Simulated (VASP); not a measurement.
# NaTaS3 (Pm-3m) in VASP: a series of runs, part 2 of 2

VASP 6.6.1.

## (3) Relaxation of cell and atoms, r2SCAN

This run uses another cell than the first one, of 16.42 Å³/atom.

POSCAR reads:

```
NaTaS3
1.0
    4.3459934639      0.0000000000      0.0000000000
    0.0000000000      4.3459934639      0.0000000000
    0.0000000000      0.0000000000      4.3459934639
Na Ta S
1 1 3
Direct
    0.0000000000      0.0000000000      0.0000000000
    0.5000000000      0.5000000000      0.5000000000
    0.5000000000      0.0000000000      0.5000000000
    0.0000000000      0.5000000000      0.5000000000
    0.5000000000      0.5000000000      0.0000000000
```

INCAR.step1 reads:

```
ALGO = Normal ; EDIFF = 1E-4
ENCUT = 600 ; GGA = PE
ISMEAR = 0 ; LASPH = T
LCHARG = F ; LREAL = F
LWAVE = T ; NELM = 80
PREC = Accurate ; SIGMA = 0.03
```

INCAR.step2 reads:

```
ALGO = Normal ; EDIFF = 1E-6
EDIFFG = -0.02 ; ENCUT = 600
IBRION = 2 ; ISIF = 3
ISMEAR = 0 ; ISTART = 1
LASPH = T ; LCHARG = F
LMIXTAU = T ; LREAL = F
LWAVE = F ; METAGGA = R2SCAN
NELM = 80 ; NSW = 80
PREC = Accurate ; SIGMA = 0.03
```

KPOINTS reads:

```
k-points
0
Gamma
  6 6 6
```

Potentials or basis: VASP PAW PBE potentials, release 64 (Na_pv, Ta_pv, S).

On the command line:

```
$ cat potpaw_PBE.64/Na_pv/POTCAR potpaw_PBE.64/Ta_pv/POTCAR potpaw_PBE.64/S/POTCAR > POTCAR
$ cp INCAR.step1 INCAR
$ mpirun -np 1 vasp_std > vasp.out
$ cp INCAR.step2 INCAR
$ mpirun -np 1 vasp_std > vasp.out
```

OUTCAR:

```text
EDIFF = 1E-6
   EDIFFG = -0.02
   ENCUT = 600
   IBRION = 2
   ISIF = 3
   ISMEAR = 0
   ISTART = 1
   LASPH = T
   LREAL = F
   METAGGA = R2SCAN
   NELM = 80
   NSW = 80
   PREC = Accurate

 ion  position               nearest neighbor table
   1  0.000  0.000  0.000-
   2  0.500  0.500  0.500-   3 2.17   4 2.17   5 2.17   5 2.17   3 2.17   4 2.17
   3  0.500  0.000  0.500-   2 2.17   2 2.17
   4  0.000  0.500  0.500-   2 2.17   2 2.17
   5  0.500  0.500  0.000-   2 2.17   2 2.17

  LATTYP: Found a simple cubic cell.
 ALAT       =     4.3459934639

  Lattice vectors:

 A1 = (   4.3459934639,   0.0000000000,   0.0000000000)
 A2 = (   0.0000000000,   4.3459934639,   0.0000000000)
 A3 = (   0.0000000000,   0.0000000000,   4.3459934639)

Analysis of symmetry for initial positions (statically):
=====================================================================
 Subroutine PRICEL returns:
 Original cell was already a primitive cell.

 Routine SETGRP: Setting up the symmetry group for a
 simple cubic supercell.

 Subroutine GETGRP returns: Found 48 space group operations
 (whereof 48 operations were pure point group operations)
 out of a pool of 48 trial point group operations.

The static configuration has the point symmetry O_h .

Analysis of symmetry for dynamics (positions and initial velocities):
=====================================================================
 Subroutine PRICEL returns:
 Original cell was already a primitive cell.

 Routine SETGRP: Setting up the symmetry group for a
 simple cubic supercell.

 Subroutine GETGRP returns: Found 48 space group operations
 (whereof 48 operations were pure point group operations)
 out of a pool of 48 trial point group operations.

The dynamic configuration has the point symmetry O_h .

 Subroutine INISYM returns: Found 48 space group operations
 (whereof 48 operations are pure point group operations),
 and found     1 'primitive' translations

----------------------------------------------------------------------------------------

                                     Primitive cell

  volume of cell :      82.0856

  direct lattice vectors                    reciprocal lattice vectors
     4.345993464  0.000000000  0.000000000     0.230096987  0.000000000  0.000000000
     0.000000000  4.345993464  0.000000000     0.000000000  0.230096987  0.000000000
[... 95 lines left out ...]
   TEBEG  =    0.0;   TEEND  =   0.0 temperature during run
   PSTRESS=    0.0 pullay stress
   NELECT =      36.0000    total number of electrons
   NUPDOWN=      -1.0000    fix difference up-down
   EMIN   =  10.00;   EMAX   =-10.00  energy-range for DOS
   EFERMI =   0.00;   METHOD = LEGACY
   ISMEAR =     0;   SIGMA  =   0.03  broadening in eV -4-tet -1-fermi 0-gaus
   EFERMI_NEDOS =   21; number of points for ismear=-14 and -15
   IALGO  =     38    algorithm
   IMIX   =      4    mixing-type and parameters
     AMIX     =   0.40;   BMIX     =  1.00
     AMIX_MAG =   1.60;   BMIX_MAG =  1.00
  volume/ion in A,a.u.               =      16.42       110.79
  Fermi-wavevector in a.u.,A,eV,Ry     =   1.243808  2.350456 21.048999  1.547058
  Thomas-Fermi vector in A             =   2.378102
   LORBIT       =      0    0 simple, 1 ext, 2 COOP (PROOUT), +10 PAW based schemes
   METAGGA = R2SCAN    functional components
   LHFCALC =     F    Hartree Fock is set to
   AEXX    =    0.0000 exact exchange contribution
   IVDW    =     0    specifies the selected vdW correction
   LEPSILON=     F    determine dielectric tensor
   LRPA    =     F    only Hartree local field effects (RPA)
 conjugate gradient relaxation of ions
 non-spin polarized calculation
 Gauss-broadening in eV      SIGMA  =   0.03
  energy-cutoff  :      600.00
  volume of cell :       82.09
 maximum number of plane-waves:      2800
 NGX is ok and might be reduce to    36
   NGX = 17   NGY = 17   NGZ = 17

--------------------------------------- Ionic step        1  -------------------------------------------

 number of electron      36.0000007 magnetization

 Free energy of the ion-electron system (eV)
  ---------------------------------------------------
  ext. energy  EPLUGINS =         0.00000000
  ---------------------------------------------------
  free energy    TOTEN  =       -77.57943375 eV

  energy without entropy =      -77.57943375  energy(sigma->0) =      -77.57943375

 E-fermi :   5.9861     XC(G=0): -11.1824

 val. band max:        5.8313309072   @ k =   0.5000   0.3333   0.3333
 cond. band min:       6.2874121114   @ k =   0.5000   0.5000   0.0000
 fundamental gap:      0.4560812042
 Fermi energy:         5.9860577758

 k-point     1 :       0.0000    0.0000    0.0000
  band No.  band energies     occupation
      1     -30.1365      2.00000
      2     -30.1365      2.00000
      3     -30.1365      2.00000
      4     -19.1457      2.00000
      5     -19.1457      2.00000
      6     -19.1457      2.00000
[... 644 lines left out ...]
--------------------------------------- Ionic step        5  -------------------------------------------

 number of electron      35.9999975 magnetization

 Free energy of the ion-electron system (eV)
  ---------------------------------------------------
  ext. energy  EPLUGINS =         0.00000000
  ---------------------------------------------------
  free energy    TOTEN  =       -81.20536617 eV

  energy without entropy =      -81.20536617  energy(sigma->0) =      -81.20536617

 E-fermi :   2.9383     XC(G=0):  -9.6625

 val. band max:        2.8093177650   @ k =   0.5000   0.3333   0.3333
 cond. band min:       3.0602803414   @ k =   0.5000   0.5000   0.0000
 fundamental gap:      0.2509625764
 Fermi energy:         2.9382927445

 k-point     1 :       0.0000    0.0000    0.0000
  band No.  band energies     occupation
      1     -33.8390      2.00000
      2     -33.8390      2.00000
      3     -33.8390      2.00000
      4     -21.8969      2.00000
      5     -21.8969      2.00000
      6     -21.8969      2.00000
[... 521 lines left out ...]
  FREE ENERGIE OF THE ION-ELECTRON SYSTEM (eV)
  ---------------------------------------------------
  free  energy   TOTEN  =       -81.2053661704 eV

  energy  without entropy=      -81.2053661704  energy(sigma->0) =      -81.20536617

 reached required accuracy - stopping structural energy minimisation
```

OUTCAR.step1:

```text
EDIFF = 1E-4
   ENCUT = 600
   GGA = PE
   ISMEAR = 0
[... 726 lines left out ...]
      2.17300      2.17300      2.17300         0.000000      0.000000      0.000000
      2.17300      0.00000      2.17300         0.000000      0.000000      0.000000
      0.00000      2.17300      2.17300         0.000000      0.000000      0.000000
      2.17300      2.17300      0.00000         0.000000      0.000000      0.000000
 -----------------------------------------------------------------------------------
    total drift:                                0.000000      0.000000      0.000000

  FREE ENERGIE OF THE ION-ELECTRON SYSTEM (eV)
  ---------------------------------------------------
  free  energy   TOTEN  =       -25.9683547168 eV

  energy  without entropy=      -25.9683547168  energy(sigma->0) =      -25.96835472
```

Wall time 4.2 min (1 thread of Intel Xeon 6975P-C (Granite Rapids), shared host); peak memory 0.25 GiB.

Results:

```
Free energy                           : -81.2054 eV
Relaxed volume                        : 22.25 Å³/atom
Relaxed cell                          : a = 4.809 Å, b = 4.809 Å, c = 4.809 Å, α = 90.00°, β = 90.00°, γ = 90.00°
Space group after relaxing (to 0.1 Å) : Pm-3m (No. 221)
Energy gained by relaxing             : 725.2 meV/atom
Ionic steps                           : 5
Pressure after relaxing               : 0.0 GPa
Band gap on the k mesh                : zero (bands 18 and 19 overlap by 0.48 eV)
```

Step by step:
```tsv
step	energy change (eV)	largest force (eV/Å)	pressure (GPa)	volume (Å³)
1	0.0000	0.0000	51.43	82.09
2	-0.3150	0.0000	-14.76	161.96
3	-3.6143	0.0000	-1.67	113.44
4	-3.6247	0.0000	-0.56	111.96
5	-3.6259	0.0000	0.01	111.24
```

Final structure:
```
Na Ta S
1.0
     4.80930    0.00000    0.00000
     0.00000    4.80930    0.00000
     0.00000    0.00000    4.80930
Na Ta S
1 1 3
Cartesian
  0.0000 0.0000 0.0000
  2.4046 2.4046 2.4046
  2.4046 0.0000 2.4046
  0.0000 2.4046 2.4046
  2.4046 2.4046 0.0000
```

Levels at points of the mesh, in eV from the Fermi level:
```tsv
k point	band 15	band 16	band 17	band 18	band 19	band 20	band 21	band 22
(0.00, 0.00, 0.00)	-1.28	-0.68	-0.68	-0.68	-0.33	-0.33	-0.33	2.13
(0.50, 0.00, 0.00)	-2.71	-1.74	-0.87	-0.87	-0.27	2.17	2.65	2.65
(0.50, 0.50, 0.00)	-2.83	-2.16	-2.16	0.12	2.67	2.67	2.80	3.03
(0.50, 0.50, 0.50)	-4.75	0.15	0.15	0.15	3.16	3.16	3.16	3.33
```

Caveat: the volume moved by over 15 % at a fixed basis, so the end points are rough; the PAW data sets were made with another functional, which shifts forces and pressure a little; spin-orbit coupling is left out, which moves the levels of the heavy elements.
